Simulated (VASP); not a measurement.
An input for the unnamed code (written as the equivalent of a VASP run, and not itself run):

Unnamed-code input:
```yaml
crystal:
  lattice:
    - [0.0000000, 3.1200000, 3.1200000]
    - [3.1200000, 0.0000000, 3.1200000]
    - [3.1200000, 3.1200000, 0.0000000]
  atoms:
    - { symbol: Sr, position: [0.0000000, 0.0000000, 0.0000000] }
    - { symbol: Se, position: [0.5000000, 0.5000000, 0.5000000] }
kpoints:
  mp_grid: { grid: [7, 7, 7] }
hamiltonian:
  xc: r2scan
  pseudopotentials: { kind: paw }
scf:
  occupations: { method: gaussian, width: 0.05 }
  max_iter: 100
relax:
  max_steps: 60
  f_tol: 0.01
  cell: {}
output: { forces: true, stress: true, eigenvalues: true }
```

Problem. Write the VASP files for the same calculation (r2SCAN).

Solution. One answer among several that fit: 
POSCAR:
```
SrSe
1
    0.0000000000     3.1200000000     3.1200000000
    3.1200000000     0.0000000000     3.1200000000
    3.1200000000     3.1200000000     0.0000000000
Sr Se
1 1
Direct
  0.0000000000   0.0000000000   0.0000000000
  0.5000000000   0.5000000000   0.5000000000
```

INCAR:
```
# general
SYSTEM  = SrSe
PREC    = Accurate
ENCUT   = 520
LREAL   = F
LASPH   = T   # aspherical one-centre terms

# electronic loop
EDIFF   = 1E-6
NELM    = 100
ALGO    = Normal   # blocked Davidson
LMAXMIX = 4
LMIXTAU = T

# smearing
ISMEAR  = 0   # Gaussian
SIGMA   = 0.05   # width (eV)

# functional
METAGGA = R2SCAN

# ions
IBRION  = 2
NSW     = 60   # most ionic steps
ISIF    = 3
EDIFFG  = -0.01   # ionic stop

# output
LWAVE   = F
LCHARG  = F
```

### KPOINTS
```
Automatic
0
Gamma
7 7 7
0 0 0
```

POTCAR, in this order: Sr_sv Se (PBE.64 set). Program: vasp_std.

What does not carry over: each code has its own PAW files, so the cut-off isn't converted (ENCUT is set for VASP's; basis.ecutwfc is left out, and the unnamed code then takes the one that its files recommend); the unnamed code stops its SCF on the density residual and VASP on the energy change (EDIFF).

The compound is SrSe in the rock salt structure. This run relaxes it. Symmetry was kept, so distortions that lower it aren't found.
